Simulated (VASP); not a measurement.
These are LDA (Ceperley-Alder, Perdew-Zunger) with spin-orbit coupling, VASP's LDA PAW potentials (set 64) (plane waves; VASP) values and carry that method's errors.

A VASP calculation is set up with these files.

### INCAR
```
# general
SYSTEM     = NbN
PREC       = Accurate
ENCUT      = 520
LREAL      = F
LASPH      = T

# electronic loop
EDIFF      = 1E-6
NELM       = 100
ALGO       = Normal   # blocked Davidson
LMAXMIX    = 4   # l cut-off of mixed one-centre charges

# smearing
ISMEAR     = 0   # Gaussian
SIGMA      = 0.05

# functional
GGA_COMPAT = F

# spin
MAGMOM     = 0 0 0 0 0 0
LSORBIT    = T

# output
LWAVE      = F
LCHARG     = F
```

KPOINTS_OPT:
```
k-points along high-symmetry lines
8
Line-mode
Reciprocal
  0.000000   0.000000   0.000000 ! GAMMA
  0.500000   0.000000   0.500000 ! X

  0.500000   0.000000   0.500000 ! X
  0.625000   0.250000   0.625000 ! U

  0.375000   0.375000   0.750000 ! K
  0.000000   0.000000   0.000000 ! GAMMA

  0.000000   0.000000   0.000000 ! GAMMA
  0.500000   0.500000   0.500000 ! L

  0.500000   0.500000   0.500000 ! L
  0.500000   0.250000   0.750000 ! W

  0.500000   0.250000   0.750000 ! W
  0.500000   0.000000   0.500000 ! X
```

**POSCAR**
```
NbN
3.0796530
  0.0000000000   0.7071068861   0.7071068861
  0.7071068861   0.0000000000   0.7071068861
  0.7071068861   0.7071068861   0.0000000000
Nb N
1 1
Cart
  0.0000000000   0.0000000000   0.0000000000
  0.7071068861   0.7071068861   0.7071068861
```

**KPOINTS**
```
Automatic mesh
0
Gamma
13 13 13
0 0 0
```

POTCAR, in this order: Nb_sv N (LDA.64 set). Program: vasp_ncl.

Output

**OSZICAR**
```
       N       E                     dE             d eps       ncg     rms          rms(c)
DAV:   1     0.216044097157E+03    0.21604E+03   -0.98143E+03  4384   0.148E+03
DAV:   2    -0.885861712437E+01   -0.22490E+03   -0.21740E+03  5224   0.606E+02
DAV:   3    -0.255905628577E+02   -0.16732E+02   -0.16335E+02  8032   0.141E+02
DAV:   4    -0.263282866647E+02   -0.73772E+00   -0.72841E+00  6896   0.226E+01
DAV:   5    -0.263622988467E+02   -0.34012E-01   -0.33929E-01  7428   0.484E+00    0.131E+01
DAV:   6    -0.230745526912E+02    0.32877E+01   -0.15096E+01  6500   0.398E+01    0.447E+00
DAV:   7    -0.229603692266E+02    0.11418E+00   -0.11585E+00  7860   0.113E+01    0.301E+00
DAV:   8    -0.229372644635E+02    0.23105E-01   -0.12628E-01  6072   0.343E+00    0.584E-01
DAV:   9    -0.229370327843E+02    0.23168E-03   -0.15034E-02  8016   0.111E+00    0.401E-01
DAV:  10    -0.229369988310E+02    0.33953E-04   -0.10315E-03  6336   0.431E-01    0.216E-01
DAV:  11    -0.229369866871E+02    0.12144E-04   -0.52826E-04  5498   0.287E-01    0.266E-02
DAV:  12    -0.229369803835E+02    0.63036E-05   -0.64185E-05  6618   0.130E-01    0.220E-02
DAV:  13    -0.229369796674E+02    0.71615E-06   -0.49277E-06  6016   0.266E-02
   1 F= -.22936980E+02 E0= -.22936692E+02  d E =-.574958E-03  mag=    -0.0000     0.0000    -0.0000
       N       E                     dE             ncg
```

### OUTCAR
```
------------------------ aborting loop because EDIFF is reached ----------------------------------------
  FORCE on cell =-STRESS in cart. coord.  units (eV):
  Direction    XX          YY          ZZ          XY          YZ          ZX
  --------------------------------------------------------------------------------------
  Total       -0.0011249     -0.0011249     -0.0011249     -0.0000000      0.0000000     -0.0000000
  in kB       -0.0872601     -0.0872601     -0.0872601     -0.0000000      0.0000000     -0.0000000
  external PRESSURE =      -0.0872601 kB  Pullay stress =       0.0000000 kB
  volume of cell :       20.65
      direct lattice vectors                 reciprocal lattice vectors
     0.000000000  2.177643843  2.177643843    -0.229605958  0.229605958  0.229605958
     2.177643843  0.000000000  2.177643843     0.229605958 -0.229605958  0.229605958
     2.177643843  2.177643843  0.000000000     0.229605958  0.229605958 -0.229605958
  FREE ENERGIE OF THE ION-ELECTRON SYSTEM (eV)
  ---------------------------------------------------
  free  energy   TOTEN  =       -22.9369796674 eV

  energy  without entropy=      -22.9364047095  energy(sigma->0) =      -22.93669219

 Ion:    1  E_soc:     -0.1744269

 Ion:    2  E_soc:     -0.0001865
```
(Selected blocks of OUTCAR.)

The compound is NbN in the rock salt structure, the cubic δ form, which competes with hexagonal ones. It was relaxed first. VASP warned that the highest band is occupied, so more bands are needed.
